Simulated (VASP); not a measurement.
Input:

```yaml
crystal:
  lattice:
    - [3.46374, 0.00000, 0.00000]
    - [0.00000, 3.46374, 0.00000]
    - [0.00000, 0.00000, 3.46374]
  atoms:
    - { symbol: Si, position: [0.98805, 0.00021, 0.99477] }
    - { symbol: Ni, position: [0.00453, 0.49602, 0.50174] }
    - { symbol: Ni, position: [0.50157, 0.99462, 0.50600] }
    - { symbol: Ni, position: [0.50585, 0.50915, 0.99749] }
```

Calculation: PBE GGA, VASP's PBE PAW potentials (set 64) (plane waves; VASP). Run with 300 eV cut-off, 7×7×7 Γ-centred mesh, Fermi-Dirac smearing of 0.10 eV, potentials Si Ni.

At this cut-off the stress carries a Pulay error, which pulls relaxed volumes low.

Problem. Predict the energy per atom (σ→0), pressure, largest force.

Solution. 
energy per atom (σ→0): -5.909 eV/atom
pressure: 8.70 GPa
largest force: 0.615 eV/Å

Total energies compare only between runs with the same potentials, cut-off and functional.

The structure comes from a computed database's SiNi3 entry; how it stands against other phases isn't given here. The cell was not relaxed at this level, atoms are displaced from their ideal sites. The run is not spin-polarised, so no magnetic state was tried.
